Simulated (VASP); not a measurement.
# BiRh (F-43m) in VASP: further runs, part 2 of 2

VASP 6.6.1. The steps go on from the part before.

## (4) Single point, r2SCAN (27.62 Å³/atom)

This run uses another cell than the first one, of 27.62 Å³/atom.

File POSCAR:

```
BiRh
1.0
    0.0000000000      3.0227889908      3.0227889908
    3.0227889908      0.0000000000      3.0227889908
    3.0227889908      3.0227889908      0.0000000000
Rh Bi
1 1
Direct
    0.0000000000      0.0000000000      0.0000000000
    0.2500000000      0.2500000000      0.2500000000
```

File INCAR.step1:

```
  PREC = Accurate
  ENCUT = 550
  ISMEAR = 0
  SIGMA = 0.05
  LREAL = F
  LASPH = T
  NELM = 120
  NBANDS = 22
  GGA = PE
  ALGO = Normal
  EDIFF = 1E-5
  LWAVE = T
  LCHARG = F
  GGA_COMPAT = F
```

File INCAR.step2:

```
  PREC = Accurate
  ENCUT = 550
  EDIFF = 1E-6
  ISMEAR = 0
  SIGMA = 0.05
  LREAL = F
  LASPH = T
  NELM = 120
  ALGO = Normal
  ISIF = 2
  LWAVE = F
  LCHARG = F
  METAGGA = R2SCAN
  LMIXTAU = T
  NBANDS = 22
  ISTART = 1
  GGA_COMPAT = F
```

File KPOINTS:

```
regular mesh
0
Gamma
  10 10 10
```

Potentials or basis: VASP PAW PBE potentials, release 64 (Rh_pv, Bi_d).

Command:

```sh
cat potpaw_PBE.64/Rh_pv/POTCAR potpaw_PBE.64/Bi_d/POTCAR > POTCAR
cp INCAR.step1 INCAR
mpirun -np 1 vasp_std > vasp.out
cp INCAR.step2 INCAR
mpirun -np 1 vasp_std > vasp.out
```

OUTCAR:

```text
PREC = Accurate
   ENCUT = 550
   EDIFF = 1E-6
   ISMEAR = 0
   LREAL = F
   LASPH = T
   NELM = 120
   ISIF = 2
   METAGGA = R2SCAN
   ISTART = 1

 ion  position               nearest neighbor table
   1  0.000  0.000  0.000-   2 2.62   2 2.62   2 2.62   2 2.62
   2  0.250  0.250  0.250-   1 2.62   1 2.62   1 2.62   1 2.62

  LATTYP: Found a face centered cubic cell.
 ALAT       =     6.0455779816

  Lattice vectors:

 A1 = (   0.0000000000,   3.0227889908,   3.0227889908)
 A2 = (   3.0227889908,   0.0000000000,   3.0227889908)
 A3 = (   3.0227889908,   3.0227889908,   0.0000000000)

Analysis of symmetry for initial positions (statically):
=====================================================================
 Subroutine PRICEL returns:
 Original cell was already a primitive cell.

 Routine SETGRP: Setting up the symmetry group for a
 face centered cubic supercell.

 Subroutine GETGRP returns: Found 24 space group operations
 (whereof 24 operations were pure point group operations)
 out of a pool of 48 trial point group operations.

The static configuration has the point symmetry T_d .

Analysis of symmetry for dynamics (positions and initial velocities):
=====================================================================
 Subroutine PRICEL returns:
 Original cell was already a primitive cell.

 Routine SETGRP: Setting up the symmetry group for a
 face centered cubic supercell.

 Subroutine GETGRP returns: Found 24 space group operations
 (whereof 24 operations were pure point group operations)
 out of a pool of 48 trial point group operations.

The dynamic configuration has the point symmetry T_d .

 Subroutine INISYM returns: Found 24 space group operations
[... 103 lines left out ...]
   ISIF   =      2    stress and relaxation
   ISYM   =      2    0-nonsym 1-usesym 2-fastsym
   POTIM  = 0.5000    time-step for ionic-motion
   TEBEG  =    0.0;   TEEND  =   0.0 temperature during run
   PSTRESS=    0.0 pullay stress
   NELECT =      30.0000    total number of electrons
   NUPDOWN=      -1.0000    fix difference up-down
   EMIN   =  10.00;   EMAX   =-10.00  energy-range for DOS
   EFERMI =   0.00;   METHOD = LEGACY
   ISMEAR =     0;   SIGMA  =   0.05  broadening in eV -4-tet -1-fermi 0-gaus
   EFERMI_NEDOS =   21; number of points for ismear=-14 and -15
   IALGO  =     38    algorithm
   IMIX   =      4    mixing-type and parameters
     AMIX     =   0.40;   BMIX     =  1.00
     AMIX_MAG =   1.60;   BMIX_MAG =  1.00
  volume/ion in A,a.u.               =      27.62       186.39
  Fermi-wavevector in a.u.,A,eV,Ry     =   1.335665  2.524040 24.272793  1.784000
  Thomas-Fermi vector in A             =   2.464351
   LORBIT       =      0    0 simple, 1 ext, 2 COOP (PROOUT), +10 PAW based schemes
   METAGGA = R2SCAN    functional components
   LHFCALC =     F    Hartree Fock is set to
   AEXX    =    0.0000 exact exchange contribution
   IVDW    =     0    specifies the selected vdW correction
   LEPSILON=     F    determine dielectric tensor
   LRPA    =     F    only Hartree local field effects (RPA)
 non-spin polarized calculation
 Gauss-broadening in eV      SIGMA  =   0.05
  energy-cutoff  :      550.00
  volume of cell :       55.24
 maximum number of plane-waves:      1639
 NGX is ok and might be reduce to    36
   NGX = 17   NGY = 17   NGZ = 17

 number of electron      29.9999999 magnetization

 Free energy of the ion-electron system (eV)
  ---------------------------------------------------
  ext. energy  EPLUGINS =         0.00000000
  ---------------------------------------------------
  free energy    TOTEN  =       -82.04104268 eV

  energy without entropy =      -82.03765648  energy(sigma->0) =      -82.03934958

 E-fermi :   6.1225     XC(G=0): -10.7687

 val. band max:        6.1161947927   @ k =  -0.3000   0.3000   0.1000
 cond. band min:       6.1465242519   @ k =   0.4000   0.2000   0.1000
 fundamental gap:      0.0303294593
 Fermi energy:         6.1225485964

 k-point     1 :       0.0000    0.0000    0.0000
  band No.  band energies     occupation
      1     -41.1613      2.00000
      2     -41.1613      2.00000
      3     -41.1613      2.00000
      4     -17.2234      2.00000
      5     -17.2234      2.00000
      6     -17.2234      2.00000
[... 589 lines left out ...]
     21      17.4865      0.00000
     22      18.8620      0.00000

 [... further k-points ...]
[... 5 lines left out ...]
  --------------------------------------------------------------------------------------
  -------------------------------------------------------------------------------------
  Total        0.0940990      0.0940990      0.0940990      0.0000000      0.0000000     -0.0000000
  in kB        2.7292419      2.7292419      2.7292419      0.0000000      0.0000000     -0.0000000
  external PRESSURE =       2.7292419 kB  Pullay stress =       0.0000000 kB

 VOLUME and BASIS-vectors are now :
 -----------------------------------------------------------------------------
  energy-cutoff  :      550.00
  volume of cell :       55.24
      direct lattice vectors                 reciprocal lattice vectors
     0.000000000  3.022788991  3.022788991    -0.165410156  0.165410156  0.165410156
     3.022788991  0.000000000  3.022788991     0.165410156 -0.165410156  0.165410156
     3.022788991  3.022788991  0.000000000     0.165410156  0.165410156 -0.165410156

 POSITION                                       TOTAL-FORCE (eV/Angst)
 -----------------------------------------------------------------------------------
      0.00000      0.00000      0.00000         0.000000      0.000000      0.000000
      1.51139      1.51139      1.51139        -0.000000     -0.000000     -0.000000
 -----------------------------------------------------------------------------------
    total drift:                               -0.000000     -0.000000      0.000000

  FREE ENERGIE OF THE ION-ELECTRON SYSTEM (eV)
  ---------------------------------------------------
  free  energy   TOTEN  =       -82.0410426769 eV

  energy  without entropy=      -82.0376564781  energy(sigma->0) =      -82.03934958
```

OUTCAR.step1:

```text
PREC = Accurate
   ENCUT = 550
   ISMEAR = 0
   LREAL = F
   LASPH = T
[... 821 lines left out ...]
 -----------------------------------------------------------------------------------
      0.00000      0.00000      0.00000        -0.000000     -0.000000     -0.000000
      1.51139      1.51139      1.51139         0.000000      0.000000      0.000000
 -----------------------------------------------------------------------------------
    total drift:                                0.000000      0.000000      0.000000

  FREE ENERGIE OF THE ION-ELECTRON SYSTEM (eV)
  ---------------------------------------------------
  free  energy   TOTEN  =       -10.5017641517 eV

  energy  without entropy=      -10.4980981920  energy(sigma->0) =      -10.49993117
```

OSZICAR.step1:

```text
N       E                     dE             d eps       ncg     rms          rms(c)
DAV:   1     0.326775350378E+03    0.32678E+03   -0.17554E+04  2164   0.166E+03
DAV:   2     0.912913716822E+01   -0.31765E+03   -0.30573E+03  2086   0.473E+02
DAV:   3    -0.100375897060E+02   -0.19167E+02   -0.18820E+02  2500   0.121E+02
DAV:   4    -0.105739048628E+02   -0.53632E+00   -0.53602E+00  2660   0.206E+01
DAV:   5    -0.105880179778E+02   -0.14113E-01   -0.14113E-01  2806   0.329E+00    0.427E+00
DAV:   6    -0.105249754441E+02    0.63043E-01   -0.82622E-02  2600   0.285E+00    0.268E+00
DAV:   7    -0.105125891211E+02    0.12386E-01   -0.13042E-01  2236   0.314E+00    0.824E-01
DAV:   8    -0.105015382848E+02    0.11051E-01   -0.40376E-02  2442   0.136E+00    0.145E-01
DAV:   9    -0.105016815432E+02   -0.14326E-03   -0.23590E-03  2464   0.504E-01    0.477E-02
DAV:  10    -0.105017637785E+02   -0.82235E-04   -0.18477E-04  2260   0.950E-02    0.183E-02
DAV:  11    -0.105017641517E+02   -0.37320E-06   -0.35913E-05  2094   0.571E-02
   1 F= -.10501764E+02 E0= -.10499931E+02  d E =-.366596E-02
```

Wall time 3.2 min (1 thread of Intel Xeon 8481C, shared host); peak memory 0.25 GiB.

What came out:

| Property | Result |
| --- | --- |
| Free energy | -82.0410 eV |
| Pressure | 0.3 GPa |
| Band gap on the k mesh | zero (bands 15 and 16 overlap by 4.35 eV) |

Levels at points of the mesh, in eV from the Fermi level:
```
           k point  band 13  band 14  band 15  band 16  band 17  band 18
(0.00, 0.00, 0.00)    -1.83    -1.83     3.54     4.61     4.61     4.61
(0.50, 0.00, 0.00)    -1.77    -1.77    -1.42     2.54     2.54     4.78
(0.50, 0.50, 0.00)    -1.79    -1.76    -0.98    -0.03    -0.03     4.81
```

Caveat: the PAW data sets were made with another functional, which shifts forces and pressure a little; spin-orbit coupling is left out, which moves the levels of the heavy elements.

## (5) Summary

```tsv
cell	gap on the mesh (eV)	pressure (GPa)
a = 4.331 Å, angles 60.0°, 2 atoms	none	-2.7
a = 4.316 Å, angles 60.0°, 2 atoms	none	-1.9
a = 4.275 Å, angles 60.0°, 2 atoms	none	0.3
```

Alike in all rows: task single point; level r2SCAN; potentials or basis VASP PAW PBE potentials, release 64 (Rh_pv, Bi_d); no spin polarisation; k mesh 10 × 10 × 10; cutoff (eV) 550; smearing gaussian 0.05 eV.

Caveats: the PAW data sets were made with another functional, which shifts forces and pressure a little; spin-orbit coupling is left out, which moves the levels of the heavy elements.

Total energies depend on the potentials used, so only differences within one code and one set of settings carry meaning.

The gap in the log of VASP goes by the Fermi energy; the results here count the filled bands.